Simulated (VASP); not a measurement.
# AlNi3 with r2SCAN + rVV10: from relaxation to properties, part 5 of 13

Aim: relax AlNi3, then compute properties on the relaxed cell. The start is a computed cell from the Materials Project.

VASP 6.6.1, plane waves and PAW; the level of theory is named at each step.

So far, moment of the cell, from the last line of the log (μB): step 2 (magnetic order: ferromagnetic) 0.855.

## Step 6: Magnetic order: antiferromagnetic, q = (1/2, 1/2, 0)

Level of this step: r2SCAN with rVV10, spin-polarised from an antiferromagnetic start; plane waves and PAW (Al, Ni) (VASP).

Next, a pattern with opposite moments, which needs a doubled cell; q is given in the reciprocal vectors of the primitive cell.

Input file INCAR:

```
SYSTEM = AlNi3
PREC = Accurate
ENCUT = 400
EDIFF = 1E-06
NELM = 100
ISMEAR = 1
SIGMA = 0.2
LREAL = .FALSE.
ALGO = Normal
METAGGA = R2SCAN
LUSE_VDW = .TRUE.
IVDW_NL = 2
BPARAM = 11.95
CPARAM = 0.0093
LASPH = .TRUE.
NBANDS = 45
ISPIN = 2
MAGMOM = 0 0 1 -1 1 -1 1 -1
LMAXMIX = 4
LORBIT = 11
LWAVE = .FALSE.
LCHARG = .FALSE.
KPAR = 8
ISIF = 2
```

Input file POSCAR:

```
AlNi3
1.0
    7.0461094534      0.0000000000      0.0000000000
    3.5230547267      3.5230547267      0.0000000000
    0.0000000000      0.0000000000      3.5230547267
Al Ni
2 6
Direct
    0.0000000000      0.0000000000      0.0000000000
    0.5000000000      0.0000000000      0.0000000000
    0.7500000000      0.5000000000      0.5000000000
    0.2500000000      0.5000000000      0.5000000000
    0.2500000000      0.0000000000      0.5000000000
    0.7500000000      0.0000000000      0.5000000000
    0.0000000000      0.5000000000      0.0000000000
    0.5000000000      0.5000000000      0.0000000000
```

Input file KPOINTS:

```
Automatic mesh
0
Gamma
6 6 6
0 0 0
```

Potentials, in the order of the species: Al and Ni (PBE family, release 64).

Command:

```bash
mpirun -np 8 vasp_std
```

The log of the run:

```text
[... set-up lines as in an earlier step ...]
 entering main loop
       N       E                     dE             d eps       ncg     rms          rms(c)
Total rVV10 correction in eV:      1.7014292    77.6638138
Total rVV10 correction in eV:      1.7014292    77.6638138
Total rVV10 correction in eV:      1.7014292    77.6638138
Total rVV10 correction in eV:      1.7014292    77.6638138
Total rVV10 correction in eV:      1.7014292    77.6638138
Total rVV10 correction in eV:      1.7014292    77.6638138
Total rVV10 correction in eV:      1.7014292    77.6638138
Total rVV10 correction in eV:      1.7014292    77.6638138
DAV:   1     0.385628060896E+03    0.38563E+03   -0.24263E+04 11552   0.165E+03
DAV:   2    -0.662769235633E+02   -0.45190E+03   -0.42860E+03 11520   0.357E+02
DAV:   3    -0.102206958693E+03   -0.35930E+02   -0.33278E+02 12228   0.131E+02
DAV:   4    -0.102944198283E+03   -0.73724E+00   -0.73483E+00 12837   0.202E+01
DAV:   5    -0.102968460292E+03   -0.24262E-01   -0.24260E-01 15971   0.276E+00    0.300E+01
Total rVV10 correction in eV:      1.5492453    77.6638225
Total rVV10 correction in eV:      1.5492453    77.6638225
Total rVV10 correction in eV:      1.5492453    77.6638225
Total rVV10 correction in eV:      1.5492453    77.6638225
Total rVV10 correction in eV:      1.5492453    77.6638225
Total rVV10 correction in eV:      1.5492453    77.6638225
Total rVV10 correction in eV:      1.5492453    77.6638225
Total rVV10 correction in eV:      1.5492453    77.6638225
DAV:   6    -0.974860282545E+02    0.54824E+01   -0.12083E+02 12387   0.142E+02    0.322E+01
Total rVV10 correction in eV:      1.6171041    77.6638246
Total rVV10 correction in eV:      1.6171041    77.6638246
Total rVV10 correction in eV:      1.6171041    77.6638246
Total rVV10 correction in eV:      1.6171041    77.6638246
Total rVV10 correction in eV:      1.6171041    77.6638246
Total rVV10 correction in eV:      1.6171041    77.6638246
Total rVV10 correction in eV:      1.6171041    77.6638246
Total rVV10 correction in eV:      1.6171041    77.6638246
DAV:   7    -0.866474638655E+02    0.10839E+02   -0.32610E+01 13205   0.739E+01    0.440E+00
Total rVV10 correction in eV:      1.6124979    77.6638235
Total rVV10 correction in eV:      1.6124979    77.6638235
Total rVV10 correction in eV:      1.6124979    77.6638235
Total rVV10 correction in eV:      1.6124979    77.6638235
Total rVV10 correction in eV:      1.6124979    77.6638235
Total rVV10 correction in eV:      1.6124979    77.6638235
Total rVV10 correction in eV:      1.6124979    77.6638235
Total rVV10 correction in eV:      1.6124979    77.6638235
DAV:   8    -0.869819248448E+02   -0.33446E+00   -0.16364E+00 15440   0.182E+01    0.483E+00
Total rVV10 correction in eV:      1.6101661    77.6638235
Total rVV10 correction in eV:      1.6101661    77.6638235
Total rVV10 correction in eV:      1.6101661    77.6638235
Total rVV10 correction in eV:      1.6101661    77.6638235
Total rVV10 correction in eV:      1.6101661    77.6638235
Total rVV10 correction in eV:      1.6101661    77.6638235
Total rVV10 correction in eV:      1.6101661    77.6638235
Total rVV10 correction in eV:      1.6101661    77.6638235
DAV:   9    -0.869185893648E+02    0.63335E-01   -0.55212E-01 12714   0.208E+01    0.333E+00
Total rVV10 correction in eV:      1.6048195    77.6638235
Total rVV10 correction in eV:      1.6048195    77.6638235
Total rVV10 correction in eV:      1.6048195    77.6638235
Total rVV10 correction in eV:      1.6048195    77.6638235
Total rVV10 correction in eV:      1.6048195    77.6638235
Total rVV10 correction in eV:      1.6048195    77.6638235
Total rVV10 correction in eV:      1.6048195    77.6638235
Total rVV10 correction in eV:      1.6048195    77.6638235
DAV:  10    -0.868692075502E+02    0.49382E-01   -0.12475E-01 14059   0.805E+00    0.149E+00
Total rVV10 correction in eV:      1.5995869    77.6638235
Total rVV10 correction in eV:      1.5995869    77.6638235
Total rVV10 correction in eV:      1.5995869    77.6638235
Total rVV10 correction in eV:      1.5995869    77.6638235
Total rVV10 correction in eV:      1.5995869    77.6638235
Total rVV10 correction in eV:      1.5995869    77.6638235
Total rVV10 correction in eV:      1.5995869    77.6638235
Total rVV10 correction in eV:      1.5995869    77.6638235
DAV:  11    -0.868606295405E+02    0.85780E-02   -0.60808E-02 13628   0.274E+00    0.498E-01
Total rVV10 correction in eV:      1.5981529    77.6638235
Total rVV10 correction in eV:      1.5981529    77.6638235
Total rVV10 correction in eV:      1.5981529    77.6638235
Total rVV10 correction in eV:      1.5981529    77.6638235
Total rVV10 correction in eV:      1.5981529    77.6638235
Total rVV10 correction in eV:      1.5981529    77.6638235
Total rVV10 correction in eV:      1.5981529    77.6638235
Total rVV10 correction in eV:      1.5981529    77.6638235
DAV:  12    -0.868624366456E+02   -0.18071E-02   -0.11936E-02 12661   0.946E-01    0.228E-01
Total rVV10 correction in eV:      1.5983655    77.6638235
Total rVV10 correction in eV:      1.5983655    77.6638235
Total rVV10 correction in eV:      1.5983655    77.6638235
Total rVV10 correction in eV:      1.5983655    77.6638235
Total rVV10 correction in eV:      1.5983655    77.6638235
Total rVV10 correction in eV:      1.5983655    77.6638235
Total rVV10 correction in eV:      1.5983655    77.6638235
Total rVV10 correction in eV:      1.5983655    77.6638235
DAV:  13    -0.868626066870E+02   -0.17004E-03   -0.13603E-03 12015   0.432E-01    0.959E-02
Total rVV10 correction in eV:      1.5985718    77.6638235
Total rVV10 correction in eV:      1.5985718    77.6638235
Total rVV10 correction in eV:      1.5985718    77.6638235
Total rVV10 correction in eV:      1.5985718    77.6638235
Total rVV10 correction in eV:      1.5985718    77.6638235
Total rVV10 correction in eV:      1.5985718    77.6638235
Total rVV10 correction in eV:      1.5985718    77.6638235
Total rVV10 correction in eV:      1.5985718    77.6638235
DAV:  14    -0.868625710851E+02    0.35602E-04   -0.17901E-04 15599   0.166E-01    0.287E-02
Total rVV10 correction in eV:      1.5986418    77.6638235
Total rVV10 correction in eV:      1.5986418    77.6638235
Total rVV10 correction in eV:      1.5986418    77.6638235
Total rVV10 correction in eV:      1.5986418    77.6638235
Total rVV10 correction in eV:      1.5986418    77.6638235
Total rVV10 correction in eV:      1.5986418    77.6638235
Total rVV10 correction in eV:      1.5986418    77.6638235
Total rVV10 correction in eV:      1.5986418    77.6638235
DAV:  15    -0.868625682589E+02    0.28262E-05   -0.42757E-05 13086   0.600E-02    0.160E-02
Total rVV10 correction in eV:      1.5986604    77.6638235
Total rVV10 correction in eV:      1.5986604    77.6638235
Total rVV10 correction in eV:      1.5986604    77.6638235
Total rVV10 correction in eV:      1.5986604    77.6638235
Total rVV10 correction in eV:      1.5986604    77.6638235
Total rVV10 correction in eV:      1.5986604    77.6638235
Total rVV10 correction in eV:      1.5986604    77.6638235
Total rVV10 correction in eV:      1.5986604    77.6638235
DAV:  16    -0.868625648330E+02    0.34259E-05   -0.32813E-06  9525   0.245E-02    0.922E-03
Total rVV10 correction in eV:      1.5986621    77.6638235
Total rVV10 correction in eV:      1.5986621    77.6638235
Total rVV10 correction in eV:      1.5986621    77.6638235
Total rVV10 correction in eV:      1.5986621    77.6638235
Total rVV10 correction in eV:      1.5986621    77.6638235
Total rVV10 correction in eV:      1.5986621    77.6638235
Total rVV10 correction in eV:      1.5986621    77.6638235
Total rVV10 correction in eV:      1.5986621    77.6638235
DAV:  17    -0.868625640572E+02    0.77587E-06   -0.17214E-06  7138   0.109E-02
Total rVV10 correction in eV:      1.5986426    77.6638235
Total rVV10 correction in eV:      1.5986426    77.6638235
Total rVV10 correction in eV:      1.5986426    77.6638235
Total rVV10 correction in eV:      1.5986426    77.6638235
Total rVV10 correction in eV:      1.5986426    77.6638235
Total rVV10 correction in eV:      1.5986426    77.6638235
Total rVV10 correction in eV:      1.5986426    77.6638235
Total rVV10 correction in eV:      1.5986426    77.6638235
Total rVV10 correction in eV:      1.5986587    77.6638235
Total rVV10 correction in eV:      1.5986587    77.6638235
Total rVV10 correction in eV:      1.5986587    77.6638235
Total rVV10 correction in eV:      1.5986587    77.6638235
Total rVV10 correction in eV:      1.5986587    77.6638235
Total rVV10 correction in eV:      1.5986587    77.6638235
Total rVV10 correction in eV:      1.5986587    77.6638235
Total rVV10 correction in eV:      1.5986587    77.6638235
   1 F= -.86862564E+02 E0= -.86854423E+02  d E =-.244245E-01  mag=     0.0000
```

Wall time 5 min (8 MPI ranks of Intel Xeon Platinum 8259CL at 2.50GHz (Skylake/Cascade Lake), shared host); peak memory 4.5 GiB.

OUTCAR, selected parts (step 6):

```text
   k-points           NKPTS =     64   k-points in BZ     NKDIM =     64   number of bands    NBANDS=     45

   ENCUT  =  400.0 eV  29.40 Ry    5.42 a.u.  11.49  8.12  5.75*2*pi/ulx,y,z

   NELECT =      66.0000    total number of electrons

 E-fermi :   9.6840

 spin component 1
 k-point     1 :       0.0000    0.0000    0.0000
  band No.  band energies     occupation
    ...
     26       8.9296      1.00000
     27       9.1127      1.00020
     28       9.1156      1.00022
     29       9.1356      1.00037
     30       9.5797      0.88156
     31       9.8984     -0.03108
     32       9.8984     -0.03109
     33       9.9027     -0.03233
     34      10.5972     -0.00000
     35      10.5972     -0.00000
    ...

 k-point     2 :       0.1667    0.0000    0.0000
  band No.  band energies     occupation
    ...
     28       9.0903      1.00011
     29       9.2110      1.00207
     30       9.3512      1.02014
     31       9.5063      1.00934
     32       9.5207      0.99413
     33       9.8585     -0.00640
     34      10.4207     -0.00000
     35      10.7884     -0.00000
     36      10.8102     -0.00000
     37      11.2601     -0.00000
    ...

  Total       -1.0696838     -1.0696838     -1.0956482     -0.0103959      0.0000000      0.0000000
  in kB      -19.5964687    -19.5964687    -20.0721347     -0.1904523      0.0000000      0.0000000
  external PRESSURE =     -19.7550240 kB  Pullay stress =       0.0000000 kB

 POSITION                                       TOTAL-FORCE (eV/Angst)
 -----------------------------------------------------------------------------------
      0.00000      0.00000      0.00000        -0.000002     -0.000002     -0.000000
      3.52305      0.00000      0.00000        -0.000002     -0.000002     -0.000000
      7.04611      1.76153      1.76153         0.000007      0.000005     -0.000000
      3.52305      1.76153      1.76153         0.000007      0.000005     -0.000000
      1.76153      0.00000      1.76153         0.000005      0.000007     -0.000000
      5.28458      0.00000      1.76153         0.000005      0.000007      0.000000
      1.76153      1.76153      0.00000        -0.000010     -0.000010     -0.000000
      5.28458      1.76153      0.00000        -0.000010     -0.000010      0.000000
 -----------------------------------------------------------------------------------
    total drift:                                0.000017      0.000017     -0.000000

  FREE ENERGIE OF THE ION-ELECTRON SYSTEM (eV)
  ---------------------------------------------------
  free  energy   TOTEN  =       -86.8625640572 eV

  energy  without entropy=      -86.8381395953  energy(sigma->0) =      -86.85442257

 magnetization (x)
# of ion       s       p       d       tot
------------------------------------------
    1       -0.000   0.000   0.000  -0.000
    2        0.000  -0.000   0.000   0.000
    3        0.000  -0.000  -0.000  -0.000
    4       -0.000   0.000   0.000   0.000
    5        0.000  -0.000  -0.000  -0.000
    6       -0.000   0.000   0.000   0.000
    7       -0.000  -0.000  -0.000  -0.000
    8        0.000   0.000   0.000   0.000
--------------------------------------------------
tot          0.000   0.000   0.000   0.000

[... 1 part as in an earlier step ...]

[... 14 further parts left out ...]
```

Numbers from this step:

```yaml
scf_cycles: 17
irreducible_k_points: 64
symmetry_operations: 4
free_energy_toten: -86.8626 eV
energy_at_zero_smearing: -86.8544 eV
fermi_energy: 9.684 eV
pressure: -1.976 GPa
```

The energy lies +19.8 meV an atom from the first pattern. The moments fall under 0.1 μB, and the mesh shows no gap.

## Step 7: The orders side by side

This step: collinear orders at r2SCAN; plane waves and PAW (VASP 6.6.1).

No new run; the numbers come from the runs before.

Patterns, by row:

```csv
start,atoms,energy less that of the first (meV/atom),largest site moment (μB),end state
ferromagnetic,4,0,0.32,ferromagnetic
antiferromagnetic within the cell,4,0,0.32,ferromagnetic
"antiferromagnetic, q = (0, 0, 1/2)",8,20.7,0,non-magnetic
"antiferromagnetic, q = (1/2, 1/2, 1/2)",8,16.6,0,non-magnetic
"antiferromagnetic, q = (1/2, 1/2, 0)",8,19.8,0,non-magnetic
```

The session goes on in the lowest magnetic state found: ferromagnetic. Runs that ended non-magnetic differ by up to 4.1 meV an atom among themselves, which is the error from the unlike meshes of the cells.

(Part 5 of 13 ends here.)

[Lines on the potential files, build, host, timing and source positions are cut from VASP's logs without a mark.]

[Logs are printed without paths, hosts, clocks, repeated set-up lines and the standing remarks that a program may print on its own settings, such as how far it seeks lower states.]

[Hosts, paths, dates, database ids (printed as entryN), source tags and the programs' standing remarks are cut or masked in the printed files.]

[A measured line is paired with the nearest computed mode of its activity, which favours agreement.]

[In band tables of VASP the shares of atoms and orbitals are scaled to a sum of 1 inside the atoms' spheres.]
